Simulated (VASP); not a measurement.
All values below come from PBE GGA, VASP's PBE PAW potentials (set 64) (plane waves; VASP).

A VASP calculation is set up with these files.

KPOINTS:
```
Automatic mesh
0
Gamma
12 12 12
0 0 0
```

### POSCAR
```
ZrN
1
    0.0000000000     2.2978447759     2.3897585670
    2.2978447759     0.0000000000     2.3897585670
    2.2978447759     2.2978447759     0.0000000000
Zr N
1 1
Direct
  0.0000000000   0.0000000000   0.0000000000
  0.5000000000   0.5000000000   0.5000000000
```

### INCAR
```
NELM = 100
LCHARG = .FALSE.
LREAL = .FALSE.   ! projection in real space or not
ENCUT = 600   ! plane-wave cut-off (eV)
LMAXMIX = 4
SYSTEM = ZrN
EDIFF = 1E-7   ! SCF stop (eV)
SIGMA = 0.1   ! width (eV)
LWAVE = .FALSE.
ALGO = Normal
ISMEAR = 1   ! Methfessel-Paxton
LASPH = .TRUE.
ISIF = 2
PREC = Accurate
GGA = PE
```

POTCAR, in this order: Zr_sv N (PBE.64 set). Program: vasp_std.

The run wrote:

### OSZICAR
```
       N       E                     dE             d eps       ncg     rms          rms(c)
DAV:   1     0.141249033095E+03    0.14125E+03   -0.10370E+04  3912   0.157E+03
DAV:   2    -0.158271695068E+02   -0.15708E+03   -0.14916E+03  4548   0.390E+02
DAV:   3    -0.234952021027E+02   -0.76680E+01   -0.75464E+01  5392   0.852E+01
DAV:   4    -0.238184450908E+02   -0.32324E+00   -0.32287E+00  5464   0.157E+01
DAV:   5    -0.238234185195E+02   -0.49734E-02   -0.49729E-02  5236   0.188E+00    0.203E+01
DAV:   6    -0.204393573046E+02    0.33841E+01   -0.18234E+01  4840   0.343E+01    0.834E+00
DAV:   7    -0.203498153497E+02    0.89542E-01   -0.12784E+00  5144   0.925E+00    0.575E+00
DAV:   8    -0.203313541650E+02    0.18461E-01   -0.24726E-01  4644   0.464E+00    0.104E+00
DAV:   9    -0.203236585724E+02    0.76956E-02   -0.66541E-02  5204   0.170E+00    0.468E-01
DAV:  10    -0.203232334136E+02    0.42516E-03   -0.44805E-03  4704   0.761E-01    0.199E-01
DAV:  11    -0.203232199120E+02    0.13502E-04   -0.39243E-04  4680   0.215E-01    0.314E-02
DAV:  12    -0.203232162131E+02    0.36989E-05   -0.76459E-06  5248   0.308E-02    0.711E-03
DAV:  13    -0.203232162199E+02   -0.68069E-08   -0.32615E-07  4724   0.559E-03
   1 F= -.20323216E+02 E0= -.20323115E+02  d E =-.305087E-03
```

### OUTCAR
```
------------------------ aborting loop because EDIFF is reached ----------------------------------------
  FORCE on cell =-STRESS in cart. coord.  units (eV):
  Direction    XX          YY          ZZ          XY          YZ          ZX
  --------------------------------------------------------------------------------------
  Total       -0.6083119     -0.6083119     -2.6987309      0.0000000      0.0000000      0.0000000
  in kB      -38.6199293    -38.6199293   -171.3344775      0.0000000      0.0000000      0.0000000
  external PRESSURE =     -82.8581120 kB  Pullay stress =       0.0000000 kB
  volume of cell :       25.24
      direct lattice vectors                 reciprocal lattice vectors
     0.000000000  2.297844776  2.389758567    -0.217595203  0.217595203  0.209226157
     2.297844776  0.000000000  2.389758567     0.217595203 -0.217595203  0.209226157
     2.297844776  2.297844776  0.000000000     0.217595203  0.217595203 -0.209226157
  FREE ENERGIE OF THE ION-ELECTRON SYSTEM (eV)
  ---------------------------------------------------
  free  energy   TOTEN  =       -20.3232162199 eV

  energy  without entropy=      -20.3229111329  energy(sigma->0) =      -20.32311452
```
(Selected blocks of OUTCAR.)

File OUTCAR:
```
 val. band max:       11.3527526328   @ k =   0.0833   0.0000   0.0833

 cond. band min:      11.3557481323   @ k =   0.5000   0.2500   0.0833


 Fermi energy:        11.3534652073

 k-point     1 :       0.0000    0.0000    0.0000
  band No.  band energies     occupation
      1     -38.3349      2.00000
      2     -16.0267      2.00000
      3     -15.9866      2.00000
      4     -15.9866      2.00000
      5      -4.6941      2.00000
      6       8.6914      2.00000
      7       8.8403      2.00000
      8       8.8403      2.00000
      9      10.7516      2.00000
     10      11.1325      2.00766
     11      11.1325      2.00766
     12      12.3759     -0.00000

 k-point     2 :       0.0833    0.0000    0.0000
  band No.  band energies     occupation
      1     -38.3273      2.00000
      2     -16.0764      2.00000
      3     -16.0168      2.00000
      4     -15.9903      2.00000
      5      -4.5675      2.00000
      6       8.1935      2.00000
      7       8.3923      2.00000
      8       8.4690      2.00000
      9      10.9909      2.00000
     10      11.2960      1.81676
     11      11.3101      1.66337
     12      12.8458     -0.00000

 k-point     3 :       0.1667    0.0000    0.0000
  band No.  band energies     occupation
      1     -38.3065      2.00000
      2     -16.2642      2.00000
      3     -16.0416      2.00000
      4     -16.0005      2.00000
      5      -4.2202      2.00000
      6       7.0789      2.00000
      7       7.6358      2.00000
      8       7.7201      2.00000
      9      11.4633     -0.06509
     10      11.6674     -0.00008
     11      11.7657     -0.00000
     12      13.9378      0.00000

 k-point     4 :       0.2500   -0.0000    0.0000
  band No.  band energies     occupation
      1     -38.2778      2.00000
      2     -16.5144      2.00000
      3     -16.0696      2.00000
      4     -16.0142      2.00000
      5      -3.7370      2.00000
      6       5.9026      2.00000
...
```

The compound is ZrN in the rock salt structure. This cell was strained or had an atom moved on purpose. The electron count is odd and the run is not spin-polarised, which forces a metal.
